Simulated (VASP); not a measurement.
# W: interstitial H from one void to a neighbouring one, part 4 of 5

Aim: the barrier for one hop in W: interstitial H from one void to a neighbouring one.

VASP 6.6.1, plane waves and PAW; the level of theory is named at each step.

So far. Step 3 (Relax the start): The run ended after 8 ionic steps, 0.839 eV below its first step, once the forces on the free atoms met EDIFFG = -0.05. Step 4 (Relax the end): The run ended after 8 ionic steps, 0.797 eV below its first step, once the forces on the free atoms met EDIFFG = -0.05.

## (5) Nudged elastic band

Level of this step: PBEsol; plane waves and PAW (W, H) (VASP).

Images on a straight line between the ends relax across the path, while springs keep them spaced along it.

Contents of INCAR:

```
SYSTEM = HW54
PREC = Normal
ENCUT = 280
EDIFF = 1E-05
NELM = 120
ISMEAR = 1
SIGMA = 0.15
LREAL = Auto
ALGO = Fast
GGA = PS
NBANDS = 204
LASPH = .TRUE.
LWAVE = .FALSE.
LCHARG = .FALSE.
NCORE = 2
IMAGES = 3
SPRING = -5
IBRION = 1
POTIM = 0.3
NSW = 50
EDIFFG = -0.05
ISYM = 0
ISIF = 0
```

Contents of POSCAR:

```
HW54
1.0
    9.4313817000      0.0000000000      0.0000000000
    0.0000000000      9.4313817000      0.0000000000
    0.0000000000      0.0000000000      9.4313817000
W H
54 1
Direct
    0.9999275374      0.9964564871      0.9931772751
    0.3334726793      0.9996151349      0.9990781706
    0.6662816543      0.9996262388      0.9989336566
    0.0000565669      0.3340814887      0.9987442708
    0.0001239602      0.9960460571      0.3398237925
    0.1735302739      0.1701986106      0.1662500315
    0.3342473913      0.3341731166      0.9988336657
    0.3336988323      0.9994530918      0.3332580791
    0.5000964161      0.1667967341      0.1660475166
    0.6658738469      0.3342141145      0.9986782122
    0.6664749485      0.9994654743      0.3331922092
    0.8266439908      0.1701868800      0.1660778655
    0.0000227111      0.6661330310      0.9994092907
    0.0002121439      0.3339465116      0.3339060626
    0.1668400468      0.5005250448      0.1660005823
    0.3334398639      0.6665543674      0.9992534716
    0.9999903598      0.9997163099      0.6663900944
    0.1672849737      0.1668257853      0.4998728518
    0.3343722317      0.3339994393      0.3335490223
    0.5002077705      0.5004159667      0.1658288585
    0.6665617575      0.6665327306      0.9991047254
    0.3334748239      0.9999467273      0.6661857565
    0.5001734963      0.1664604871      0.4995686300
    0.6660164427      0.3340157742      0.3334403067
    0.8335095136      0.5004632518      0.1659221237
    0.6665924420      0.0000048987      0.6659799427
    0.8331674026      0.1668193603      0.4997180301
    0.0001288320      0.6658469699      0.3327645831
    0.1676693756      0.8324647522      0.1660137395
    0.0001328526      0.3331320285      0.6663117501
    0.1669393693      0.4999489056      0.4995223010
    0.3335766734      0.6663888702      0.3326438915
    0.5000361812      0.8334669638      0.1657949793
    0.1670792491      0.1670355882      0.8327669466
    0.3335667898      0.3332254583      0.6661657069
    0.5003543704      0.5002766092      0.4993976990
    0.6668057680      0.6664088170      0.3324071317
    0.8323944572      0.8324812696      0.1659087976
    0.5000092890      0.1665575405      0.8326661950
    0.6668203217      0.3332023193      0.6660092796
    0.8335414221      0.4999496710      0.4993600645
    0.8328652925      0.1670528794      0.8325144808
    0.0001352979      0.6660623219      0.6660846604
    0.1674756327      0.8322969603      0.5002074484
    0.1667565761      0.5000808796      0.8327080856
    0.3338455593      0.6662235641      0.6659717291
    0.5001705073      0.8332159852      0.4992426785
    0.5000557552      0.5003653328      0.8320612450
    0.6664388461      0.6662474466      0.6657788446
    0.8328218230      0.8323131386      0.5000272737
    0.8333868994      0.5000814075      0.8326196520
    0.1672788515      0.8325679221      0.8318762623
    0.5000073179      0.8333946946      0.8324339521
    0.8326815085      0.8324632385      0.8317592748
    0.0000401472      0.0834995575      0.1670020169
```

Contents of KPOINTS:

```
Automatic mesh
0
Monkhorst-Pack
2 2 2
0 0 0
```

Contents of 00/POSCAR:

```
HW54
1.0
    9.4313817000      0.0000000000      0.0000000000
    0.0000000000      9.4313817000      0.0000000000
    0.0000000000      0.0000000000      9.4313817000
W H
54 1
Direct
    0.9999275374      0.9964564871      0.9931772751
    0.3334726793      0.9996151349      0.9990781706
    0.6662816543      0.9996262388      0.9989336566
    0.0000565669      0.3340814887      0.9987442708
    0.0001239602      0.9960460571      0.3398237925
    0.1735302739      0.1701986106      0.1662500315
    0.3342473913      0.3341731166      0.9988336657
    0.3336988323      0.9994530918      0.3332580791
    0.5000964161      0.1667967341      0.1660475166
    0.6658738469      0.3342141145      0.9986782122
    0.6664749485      0.9994654743      0.3331922092
    0.8266439908      0.1701868800      0.1660778655
    0.0000227111      0.6661330310      0.9994092907
    0.0002121439      0.3339465116      0.3339060626
    0.1668400468      0.5005250448      0.1660005823
    0.3334398639      0.6665543674      0.9992534716
    0.9999903598      0.9997163099      0.6663900944
    0.1672849737      0.1668257853      0.4998728518
    0.3343722317      0.3339994393      0.3335490223
    0.5002077705      0.5004159667      0.1658288585
    0.6665617575      0.6665327306      0.9991047254
    0.3334748239      0.9999467273      0.6661857565
    0.5001734963      0.1664604871      0.4995686300
    0.6660164427      0.3340157742      0.3334403067
    0.8335095136      0.5004632518      0.1659221237
    0.6665924420      0.0000048987      0.6659799427
    0.8331674026      0.1668193603      0.4997180301
    0.0001288320      0.6658469699      0.3327645831
    0.1676693756      0.8324647522      0.1660137395
    0.0001328526      0.3331320285      0.6663117501
    0.1669393693      0.4999489056      0.4995223010
    0.3335766734      0.6663888702      0.3326438915
    0.5000361812      0.8334669638      0.1657949793
    0.1670792491      0.1670355882      0.8327669466
    0.3335667898      0.3332254583      0.6661657069
    0.5003543704      0.5002766092      0.4993976990
    0.6668057680      0.6664088170      0.3324071317
    0.8323944572      0.8324812696      0.1659087976
    0.5000092890      0.1665575405      0.8326661950
    0.6668203217      0.3332023193      0.6660092796
    0.8335414221      0.4999496710      0.4993600645
    0.8328652925      0.1670528794      0.8325144808
    0.0001352979      0.6660623219      0.6660846604
    0.1674756327      0.8322969603      0.5002074484
    0.1667565761      0.5000808796      0.8327080856
    0.3338455593      0.6662235641      0.6659717291
    0.5001705073      0.8332159852      0.4992426785
    0.5000557552      0.5003653328      0.8320612450
    0.6664388461      0.6662474466      0.6657788446
    0.8328218230      0.8323131386      0.5000272737
    0.8333868994      0.5000814075      0.8326196520
    0.1672788515      0.8325679221      0.8318762623
    0.5000073179      0.8333946946      0.8324339521
    0.8326815085      0.8324632385      0.8317592748
    0.0000401472      0.0834995575      0.1670020169
```

Contents of 01/POSCAR:

```
HW54
1.0
    9.4313817000      0.0000000000      0.0000000000
    0.0000000000      9.4313817000      0.0000000000
    0.0000000000      0.0000000000      9.4313817000
W H
54 1
Direct
    0.9999700416      0.9957245878      0.9938548352
    0.3335220671      0.9995145818      0.9990510600
    0.6663281971      0.9994855277      0.9989598450
    0.0001446707      0.3354448091      0.9979685985
    0.0000853592      0.9967602474      0.3382349638
    0.1735824912      0.1692141789      0.1671276622
    0.3341797979      0.3339841316      0.9988600690
    0.3338164636      0.9993484544      0.3333621142
    0.5000860732      0.1666424221      0.1660891124
    0.6660835191      0.3340139158      0.9987427010
    0.6662890972      0.9993366740      0.3333093313
    0.8265406677      0.1691905541      0.1670021317
    0.0001096285      0.6662196574      0.9993249231
    0.0001952409      0.3339619758      0.3337958163
    0.1670005749      0.5003681793      0.1660462122
    0.3335355955      0.6664934072      0.9992644064
    0.9999479976      0.9997480502      0.6661742879
    0.1670780744      0.1667462622      0.4998877894
    0.3343730955      0.3339611255      0.3335317996
    0.5002603787      0.5002333477      0.1658077599
    0.6666583298      0.6664445714      0.9991630714
    0.3334057255      0.9999050097      0.6661128210
    0.5000967160      0.1664496217      0.4996272980
    0.6659965267      0.3339430879      0.3334882771
    0.8334734065      0.5002612504      0.1660151712
    0.6665431576     -0.0000893630      0.6659631026
    0.8331651796      0.1666818359      0.4997944677
    0.0001516236      0.6659928764      0.3326919810
    0.1675675105      0.8325560652      0.1660676186
    0.0001072323      0.3331484987      0.6660591502
    0.1669212206      0.4999410444      0.4994806213
    0.3335703637      0.6664095514      0.3325981570
    0.5000547634      0.8332953339      0.1658073354
    0.1672126045      0.1668563580      0.8325424707
    0.3335398070      0.3332270096      0.6660740862
    0.5003049814      0.5002388435      0.4994248787
    0.6668144697      0.6663797798      0.3324325374
    0.8325590138      0.8325120812      0.1660334291
    0.5000023367      0.1664742388      0.8327059472
    0.6667885133      0.3331658834      0.6659952408
    0.8335123569      0.4999133872      0.4993699060
    0.8327406358      0.1668588041      0.8323930254
    0.0001253886      0.6661670759      0.6659453063
    0.1672265145      0.8325053608      0.5000090074
    0.1669601137      0.5001907155      0.8324617039
    0.3338194068      0.6662974164      0.6658775632
    0.5000875053      0.8330778398      0.4993583231
    0.5001093872      0.5001898921      0.8322006624
    0.6664447576      0.6662888609      0.6657227528
    0.8329481872      0.8324853627      0.4998878738
    0.8332944614      0.5001502161      0.8324076732
    0.1672950733      0.8325019068      0.8318636320
    0.5000304462      0.8332521957      0.8324953602
    0.8327170730      0.8324022833      0.8317947520
   -0.0000055352      0.1043076660      0.1463942574
```

Contents of 02/POSCAR:

```
HW54
1.0
    9.4313817000      0.0000000000      0.0000000000
    0.0000000000      9.4313817000      0.0000000000
    0.0000000000      0.0000000000      9.4313817000
W H
54 1
Direct
    1.0000125458      0.9949926886      0.9945323954
    0.3335714548      0.9994140286      0.9990239494
    0.6663747398      0.9993448166      0.9989860334
    0.0002327745      0.3368081296      0.9971929262
    0.0000467583      0.9974744377      0.3366461352
    0.1736347086      0.1682297472      0.1680052929
    0.3341122044      0.3337951467      0.9988864724
    0.3339340948      0.9992438171      0.3334661493
    0.5000757303      0.1664881101      0.1661307083
    0.6662931912      0.3338137170      0.9988071897
    0.6661032458      0.9992078737      0.3334264534
    0.8264373446      0.1681942283      0.1679263979
    0.0001965460      0.6663062838      0.9992405554
    0.0001783378      0.3339774400      0.3336855700
    0.1671611030      0.5002113138      0.1660918420
    0.3336313270      0.6664324471      0.9992753412
    0.9999056353      0.9997797904      0.6659584814
    0.1668711750      0.1666667391      0.4999027271
    0.3343739593      0.3339228118      0.3335145768
    0.5003129870      0.5000507288      0.1657866613
    0.6667549020      0.6663564123      0.9992214175
    0.3333366272      0.9998632921      0.6660398856
    0.5000199356      0.1664387563      0.4996859660
    0.6659766106      0.3338704017      0.3335362474
    0.8334372994      0.5000592491      0.1661082186
    0.6664938732     -0.0001836247      0.6659462625
    0.8331629567      0.1665443116      0.4998709052
    0.0001744152      0.6661387829      0.3326193788
    0.1674656454      0.8326473781      0.1661214977
    0.0000816120      0.3331649689      0.6658065502
    0.1669030718      0.4999331833      0.4994389416
    0.3335640540      0.6664302325      0.3325524224
    0.5000733456      0.8331237040      0.1658196916
    0.1673459598      0.1666771278      0.8323179948
    0.3335128242      0.3332285608      0.6659824656
    0.5002555924      0.5002010778      0.4994520583
    0.6668231714      0.6663507425      0.3324579432
    0.8327235704      0.8325428928      0.1661580606
    0.4999953844      0.1663909372      0.8327456994
    0.6667567050      0.3331294475      0.6659812020
    0.8334832917      0.4998771033      0.4993797474
    0.8326159792      0.1666647288      0.8322715701
    0.0001154793      0.6662718299      0.6658059522
    0.1669773963      0.8327137612      0.4998105663
    0.1671636512      0.5003005515      0.8322153222
    0.3337932542      0.6663712688      0.6657833974
    0.5000045034      0.8329396944      0.4994739676
    0.5001630192      0.5000144514      0.8323400798
    0.6664506690      0.6663302752      0.6656666609
    0.8330745514      0.8326575868      0.4997484738
    0.8332020233      0.5002190246      0.8321956943
    0.1673112951      0.8324358916      0.8318510016
    0.5000535744      0.8331096968      0.8325567682
    0.8327526374      0.8323413282      0.8318302291
   -0.0000512176      0.1251157744      0.1257864980
```

Contents of 03/POSCAR:

```
HW54
1.0
    9.4313817000      0.0000000000      0.0000000000
    0.0000000000      9.4313817000      0.0000000000
    0.0000000000      0.0000000000      9.4313817000
W H
54 1
Direct
    1.0000550500      0.9942607894      0.9952099556
    0.3336208426      0.9993134754      0.9989968389
    0.6664212826      0.9992041055      0.9990122218
    0.0003208783      0.3381714500      0.9964172540
    0.0000081573      0.9981886280      0.3350573066
    0.1736869259      0.1672453155      0.1688829236
    0.3340446110      0.3336061618      0.9989128758
    0.3340517260      0.9991391798      0.3335701845
    0.5000653874      0.1663337981      0.1661723042
    0.6665028634      0.3336135182      0.9988716784
    0.6659173945      0.9990790734      0.3335435756
    0.8263340216      0.1671979024      0.1688506640
    0.0002834634      0.6663929101      0.9991561878
    0.0001614348      0.3339929041      0.3335753236
    0.1673216312      0.5000544483      0.1661374719
    0.3337270586      0.6663714870      0.9992862759
    0.9998632730      0.9998115306      0.6657426749
    0.1666642757      0.1665872160      0.4999176648
    0.3343748231      0.3338844980      0.3334973541
    0.5003655952      0.4998681098      0.1657655627
    0.6668514743      0.6662682531      0.9992797636
    0.3332675288      0.9998215745      0.6659669501
    0.4999431553      0.1664278909      0.4997446340
    0.6659566946      0.3337977154      0.3335842178
    0.8334011924      0.4998572478      0.1662012661
    0.6664445888     -0.0002778864      0.6659294223
    0.8331607337      0.1664067872      0.4999473428
    0.0001972069      0.6662846894      0.3325467766
    0.1673637802      0.8327386910      0.1661753768
    0.0000559916      0.3331814391      0.6655539503
    0.1668849230      0.4999253222      0.4993972619
    0.3335577444      0.6664509136      0.3325066878
    0.5000919277      0.8329520741      0.1658320477
    0.1674793152      0.1664978976      0.8320935190
    0.3334858413      0.3332301121      0.6658908449
    0.5002062034      0.5001633122      0.4994792380
    0.6668318731      0.6663217053      0.3324833489
    0.8328881269      0.8325737044      0.1662826921
    0.4999884321      0.1663076355      0.8327854517
    0.6667248966      0.3330930116      0.6659671633
    0.8334542265      0.4998408194      0.4993895889
    0.8324913225      0.1664706535      0.8321501148
    0.0001055700      0.6663765839      0.6656665982
    0.1667282781      0.8329221617      0.4996121252
    0.1673671888      0.5004103874      0.8319689406
    0.3337671017      0.6664451211      0.6656892316
    0.4999215014      0.8328015490      0.4995896122
    0.5002166513      0.4998390106      0.8324794971
    0.6664565804      0.6663716894      0.6656105690
    0.8332009157      0.8328298108      0.4996090738
    0.8331095853      0.5002878332      0.8319837155
    0.1673275170      0.8323698764      0.8318383712
    0.5000767027      0.8329671978      0.8326181762
    0.8327882018      0.8322803730      0.8318657062
   -0.0000969001      0.1459238828      0.1051787385
```

Contents of 04/POSCAR:

```
HW54
1.0
    9.4313817000      0.0000000000      0.0000000000
    0.0000000000      9.4313817000      0.0000000000
    0.0000000000      0.0000000000      9.4313817000
W H
54 1
Direct
    1.0000975542      0.9935288901      0.9958875157
    0.3336702304      0.9992129223      0.9989697283
    0.6664678254      0.9990633944      0.9990384102
    0.0004089821      0.3395347704      0.9956415817
   -0.0000304436      0.9989028183      0.3334684779
    0.1737391432      0.1662608838      0.1697605543
    0.3339770176      0.3334171768      0.9989392791
    0.3341693573      0.9990345424      0.3336742196
    0.5000550445      0.1661794861      0.1662139000
    0.6667125356      0.3334133195      0.9989361672
    0.6657315431      0.9989502731      0.3336606977
    0.8262306985      0.1662015765      0.1697749302
    0.0003703808      0.6664795365      0.9990718202
    0.0001445318      0.3340083683      0.3334650773
    0.1674821593      0.4998975828      0.1661831018
    0.3338227902      0.6663105268      0.9992972107
    0.9998209108      0.9998432709      0.6655268684
    0.1664573764      0.1665076929      0.4999326024
    0.3343756869      0.3338461842      0.3334801314
    0.5004182034      0.4996854908      0.1657444641
    0.6669480466      0.6661800940      0.9993381096
    0.3331984304      0.9997798569      0.6658940146
    0.4998663750      0.1664170255      0.4998033020
    0.6659367786      0.3337250291      0.3336321882
    0.8333650853      0.4996552464      0.1662943136
    0.6663953044     -0.0003721481      0.6659125822
    0.8331585107      0.1662692628      0.5000237804
    0.0002199985      0.6664305959      0.3324741745
    0.1672619151      0.8328300040      0.1662292559
    0.0000303713      0.3331979093      0.6653013504
    0.1668667743      0.4999174610      0.4993555822
    0.3335514347      0.6664715948      0.3324609533
    0.5001105099      0.8327804442      0.1658444038
    0.1676126706      0.1663186674      0.8318690431
    0.3334588585      0.3332316634      0.6657992242
    0.5001568144      0.5001255465      0.4995064177
    0.6668405748      0.6662926681      0.3325087546
    0.8330526835      0.8326045160      0.1664073236
    0.4999814798      0.1662243338      0.8328252039
    0.6666930882      0.3330565757      0.6659531245
    0.8334251613      0.4998045356      0.4993994304
    0.8323666658      0.1662765782      0.8320286594
    0.0000956607      0.6664813379      0.6655272441
    0.1664791599      0.8331305622      0.4994136842
    0.1675707264      0.5005202233      0.8317225589
    0.3337409492      0.6665189734      0.6655950657
    0.4998384994      0.8326634036      0.4997052568
    0.5002702833      0.4996635699      0.8326189145
    0.6664624919      0.6664131037      0.6655544772
    0.8333272799      0.8330020349      0.4994696739
    0.8330171473      0.5003566418      0.8317717366
    0.1673437388      0.8323038611      0.8318257409
    0.5000998310      0.8328246989      0.8326795843
    0.8328237663      0.8322194178      0.8319011834
   -0.0001425825      0.1667319913      0.0845709790
```

The projector-augmented-wave data sets are W and H (PBE family, release 64).

Launch:

```console
$ mpirun -np 6 vasp_std
```

The log of the run:

```text
[banner, memory and clock lines left out]
running    6 mpi-ranks, on    1 nodes
 each image running on    2 cores
[...]
01/POSCAR found :  2 types and      55 ions
 [... a notice as in an earlier step ...]

 LDA part: xc-table for (Slater+PW92), standard interpolation
[...]
00/POSCAR found :  2 types and      55 ions
[...]
04/POSCAR found :  2 types and      55 ions
 POSCAR, INCAR and KPOINTS ok, starting setup
[...]
entering main loop
       N       E                     dE             d eps       ncg     rms          rms(c)
DAV:   1     0.541806418123E+03    0.54181E+03   -0.98037E+04  1648   0.856E+02
DAV:   2    -0.658798581616E+03   -0.12006E+04   -0.11339E+04  1928   0.233E+02
DAV:   3    -0.786371272056E+03   -0.12757E+03   -0.12325E+03  2424   0.611E+01
DAV:   4    -0.790767285093E+03   -0.43960E+01   -0.43168E+01  2120   0.119E+01
DAV:   5    -0.790971473682E+03   -0.20419E+00   -0.20258E+00  2544   0.246E+00    0.179E+02
RMM:   6    -0.762636956177E+03    0.28335E+02   -0.19488E+01  1636   0.878E+00    0.851E+01
RMM:   7    -0.751241768962E+03    0.11395E+02   -0.38132E+01  1648   0.108E+01    0.302E+00
RMM:   8    -0.751521031099E+03   -0.27926E+00   -0.48451E+00  1729   0.518E+00    0.106E+01
[...]
RMM:  13    -0.751627667913E+03   -0.55806E-03   -0.48917E-03  2054   0.862E-02    0.115E-01
RMM:  14    -0.751627640859E+03    0.27054E-04   -0.92685E-04  1906   0.451E-02    0.717E-02
RMM:  15    -0.751627655511E+03   -0.14652E-04   -0.27402E-04  1954   0.196E-02    0.100E-01
RMM:  16    -0.751627659743E+03   -0.42316E-05   -0.32363E-05  1160   0.848E-03
   1 F= -.75162766E+03 E0= -.75162468E+03  d E =-.751628E+03
[... from here on, the cycles between the ionic steps are left out ...]
   2 F= -.75165666E+03 E0= -.75165448E+03  d E =-.289956E-01
   3 F= -.75166885E+03 E0= -.75166713E+03  d E =-.121925E-01
   4 F= -.75167583E+03 E0= -.75167455E+03  d E =-.698208E-02
   5 F= -.75167797E+03 E0= -.75167697E+03  d E =-.213729E-02
   6 F= -.75167949E+03 E0= -.75167880E+03  d E =-.151947E-02
   7 F= -.75168023E+03 E0= -.75167963E+03  d E =-.748084E-03
 BRION: g(F)=  0.650E-03 g(S)=  0.000E+00 retain N=  2 mean eig= 7.00
 eig:   7.005  7.005
 reached required accuracy - stopping structural energy minimisation
```

It took 4 min on 6 MPI ranks of Intel Xeon 6975P-C (Granite Rapids), shared host; peak memory 1.5 GiB; 24 min of CPU time.

[end of part 4 of 5]

[Lines on the potential files, build, host, timing and source positions are cut from VASP's logs without a mark.]

[Logs are printed without paths, hosts, clocks, repeated set-up lines and the standing remarks that a program may print on its own settings, such as how far it seeks lower states.]

[Hosts, paths, dates, database ids (printed as entryN), source tags and the programs' standing remarks are cut or masked in the printed files.]

[Runs that stopped without an error message from VASP are left out.]
